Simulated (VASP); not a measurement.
Calculation: TPSS meta-GGA, VASP's PBE PAW potentials (set 64) (plane waves; VASP 6.6.1).

A VASP calculation is set up with these files.

File KPOINTS:
```
Automatic mesh
0
gamma
 5 5 5
```

POSCAR:
```
KZnF3
1.0
  4.0942019392   0.0000000000   0.0000000000
  0.0000000000   4.0942019392   0.0000000000
  0.0000000000   0.0000000000   4.0942019392
K Zn F
1 1 3
direct
  0.0000000000   0.0000000000   0.0000000000
  0.5000000000   0.5000000000   0.5000000000
  0.5000000000   0.0000000000   0.5000000000
  0.0000000000   0.5000000000   0.5000000000
  0.5000000000   0.5000000000   0.0000000000
```

### INCAR
```
# general
SYSTEM =KZnF3
PREC   =Accurate
ENCUT  =520
LREAL  =.FALSE.
LASPH  =.TRUE.

# electronic loop
EDIFF  =1E-6
NELM   =100
ALGO   =Normal
LMAXMIX=4
LMIXTAU=.TRUE.

# smearing
ISMEAR =0
SIGMA  =0.05

# functional
METAGGA=TPSS

# ions
IBRION =2
NSW    =60
ISIF   =3
EDIFFG =-0.02

# output
LWAVE  =.FALSE.
LCHARG =.FALSE.
```

POTCAR, in this order: K_sv Zn F (PBE.64 set). Program: vasp_std.

The resulting files:

### OSZICAR
```
       N       E                     dE             d eps       ncg     rms          rms(c)
DAV:   1     0.499575192518E+03    0.49958E+03   -0.23874E+04   500   0.224E+03
DAV:   2     0.287553907311E+02   -0.47082E+03   -0.45841E+03   662   0.567E+02
DAV:   3    -0.167414911623E+02   -0.45497E+02   -0.45230E+02   610   0.187E+02
DAV:   4    -0.185243408996E+02   -0.17828E+01   -0.17799E+01   792   0.411E+01
DAV:   5    -0.185619900789E+02   -0.37649E-01   -0.37621E-01   664   0.453E+00    0.988E+01
DAV:   6    -0.429164218277E+02   -0.24354E+02   -0.27216E+02   507   0.210E+02    0.383E+01
DAV:   7    -0.427939452689E+02    0.12248E+00   -0.36223E+00   725   0.317E+01    0.256E+01
DAV:   8    -0.427816002860E+02    0.12345E-01   -0.46626E+00   676   0.204E+01    0.139E+01
DAV:   9    -0.426257765469E+02    0.15582E+00   -0.20549E+00   734   0.201E+01    0.125E+01
DAV:  10    -0.426252698030E+02    0.50674E-03   -0.54911E-01   638   0.135E+01    0.236E+00
DAV:  11    -0.426839703698E+02   -0.58701E-01   -0.39118E-01   647   0.731E+00    0.348E-01
DAV:  12    -0.426926717263E+02   -0.87014E-02   -0.24715E-02   655   0.163E+00    0.220E-01
DAV:  13    -0.426886351215E+02    0.40366E-02   -0.83054E-03   709   0.106E+00    0.164E-01
DAV:  14    -0.426954087891E+02   -0.67737E-02   -0.19609E-03   532   0.587E-01    0.438E-02
DAV:  15    -0.426952798627E+02    0.12893E-03   -0.30071E-04   600   0.255E-01    0.494E-02
DAV:  16    -0.426956456661E+02   -0.36580E-03   -0.14735E-04   781   0.178E-01    0.858E-03
DAV:  17    -0.426956566337E+02   -0.10968E-04   -0.38907E-05   566   0.642E-02    0.633E-03
DAV:  18    -0.426956758770E+02   -0.19243E-04   -0.12194E-05   510   0.379E-02    0.313E-03
DAV:  19    -0.426956779324E+02   -0.20554E-05   -0.11208E-06   510   0.182E-02    0.134E-03
DAV:  20    -0.426956774141E+02    0.51839E-06   -0.32316E-07   378   0.539E-03
   1 F= -.42695677E+02 E0= -.42695677E+02  d E =-.426957E+02
```

### OUTCAR
```
------------------------ aborting loop because EDIFF is reached ----------------------------------------
  FORCE on cell =-STRESS in cart. coord.  units (eV):
  Direction    XX          YY          ZZ          XY          YZ          ZX
  --------------------------------------------------------------------------------------
  Total        0.0430038      0.0430038      0.0430038      0.0000000      0.0000000      0.0000000
  in kB        1.0039437      1.0039437      1.0039437      0.0000000      0.0000000      0.0000000
  external PRESSURE =       1.0039437 kB  Pullay stress =       0.0000000 kB
  volume of cell :       68.63
      direct lattice vectors                 reciprocal lattice vectors
     4.094201939  0.000000000  0.000000000     0.244247845  0.000000000  0.000000000
     0.000000000  4.094201939  0.000000000     0.000000000  0.244247845  0.000000000
     0.000000000  0.000000000  4.094201939     0.000000000  0.000000000  0.244247845
 POSITION                                       TOTAL-FORCE (eV/Angst)
 -----------------------------------------------------------------------------------
      0.00000      0.00000      0.00000         0.000000      0.000000      0.000000
      2.04710      2.04710      2.04710         0.000000      0.000000      0.000000
      2.04710      0.00000      2.04710         0.000000      0.000000      0.000000
      0.00000      2.04710      2.04710         0.000000      0.000000      0.000000
      2.04710      2.04710      0.00000         0.000000      0.000000      0.000000
 -----------------------------------------------------------------------------------
    total drift:                                0.000000      0.000000     -0.000000
  FREE ENERGIE OF THE ION-ELECTRON SYSTEM (eV)
  ---------------------------------------------------
  free  energy   TOTEN  =       -42.6956774141 eV

  energy  without entropy=      -42.6956774141  energy(sigma->0) =      -42.69567741

 reached required accuracy - stopping structural energy minimisation
```
(Selected blocks of OUTCAR.)

OUTCAR:
```
 val. band max:       -1.4696518628   @ k =   0.4000   0.4000   0.0000

 cond. band min:       2.7056975226   @ k =   0.0000   0.0000   0.0000


 Fermi energy:        -1.2217595408

 k-point     1 :       0.0000    0.0000    0.0000
  band No.  band energies     occupation
      1     -28.6718      2.00000
      2     -23.1705      2.00000
      3     -22.6052      2.00000
      4     -22.6052      2.00000
      5     -11.7748      2.00000
      6     -11.7748      2.00000
      7     -11.7748      2.00000
      8      -5.1560      2.00000
      9      -5.1560      2.00000
     10      -5.1560      2.00000
     11      -4.6396      2.00000
     12      -4.6396      2.00000
     13      -4.6396      2.00000
     14      -4.3355      2.00000
     15      -4.3355      2.00000
     16      -3.1336      2.00000
     17      -3.1336      2.00000
     18      -3.1336      2.00000
     19      -2.9405      2.00000
     20      -2.9405      2.00000
     21      -2.9405      2.00000
     22       2.7057      0.00000
     23       7.9765      0.00000
     24       7.9765      0.00000
     25       8.5281      0.00000

 k-point     2 :       0.2000    0.0000    0.0000
  band No.  band energies     occupation
      1     -28.6657      2.00000
      2     -23.1290      2.00000
      3     -22.6426      2.00000
      4     -22.6032      2.00000
      5     -11.7764      2.00000
      6     -11.7618      2.00000
      7     -11.7618      2.00000
      8      -5.8340      2.00000
      9      -5.1427      2.00000
     10      -5.1427      2.00000
     11      -4.7343      2.00000
     12      -4.7343      2.00000
     13      -4.6383      2.00000
     14      -4.3355      2.00000
     15      -3.9280      2.00000
     16      -3.2002      2.00000
     17      -3.1007      2.00000
     18      -3.1007      2.00000
     19      -2.9849      2.00000
     20      -2.9253      2.00000
     21      -2.9253      2.00000
     22       3.4450      0.00000
     23       8.1412      0.00000
...
```

The compound is KZnF3 in the cubic perovskite structure. It was relaxed first. The start is the result of an earlier pass. The band edges are those on the 5×5×5 mesh, which leaves out the zone-boundary points M and R. The valence band rises towards them, so its true maximum lies higher and the gap is smaller than these lines give.
